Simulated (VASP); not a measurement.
Method: LDA (Ceperley-Alder, Perdew-Zunger), VASP's LDA PAW potentials (set 64) (plane waves; VASP 6.6.1).

A VASP calculation is set up with these files.

### KPOINTS
```
Automatic mesh
0
G
  2 2 1
0.5 0.5 0.5
```

INCAR:
```
SYSTEM = MnSb
PREC = Accurate; ENCUT = 300; LREAL = .FALSE.
LASPH = .TRUE.
EDIFF = 1E-6; NELM = 100; ALGO = Normal
LMAXMIX = 4
ISMEAR = 1; SIGMA = 0.136
MAGMOM = 4*4.0 4*0.0
ISPIN = 2
ISIF = 2
LWAVE = .FALSE.; LCHARG = .FALSE.; LORBIT = 11
```

**POSCAR**
```
MnSb
1
    3.7932910000     0.0000000000     0.0000000000
   -1.8966450000     3.2850860000     0.0000000000
    0.0000000000     0.0000000000    12.7971440000
Mn Sb
4 4
Direct
  0.3333330000   0.6666670000   0.1250000000
  0.6666670000   0.3333330000   0.6250000000
  0.6666670000   0.3333330000   0.8750000000
  0.3333330000   0.6666670000   0.3750000000
  0.0000000000   0.0000000000   0.0000000000
  0.0000000000   0.0000000000   0.5000000000
  0.3333330000   0.6666670000   0.7500000000
  0.6666670000   0.3333330000   0.2500000000
```

POTCAR, in this order: Mn_pv Sb (LDA.64 set). Program: vasp_std.

Question: What will the output report for the number of irreducible k-points (NKPTS), largest plane-wave count, number of space-group operations, FFT grid (NGX, NGY, NGZ)?

Answer: 
```
Property                                       Value
--------------------------------------  ------------
number of irreducible k-points (NKPTS)             2
largest plane-wave count                        1886
number of space-group operations                  24
FFT grid (NGX, NGY, NGZ)                24 × 24 × 72
```

The structure was generated: MnSb was put into an ordered model structure, which need not be its known phase. The cell was not relaxed at this level. The k-mesh is coarse (spacing up to 0.96 per Å, 2π included), so the numbers may not be converged in it. The run is one of a series of settings (KPOINTS 2×2×1 Γ-centred mesh shifted by (0.5, 0.5, 0.5) against the base run), some of them coarse on purpose.
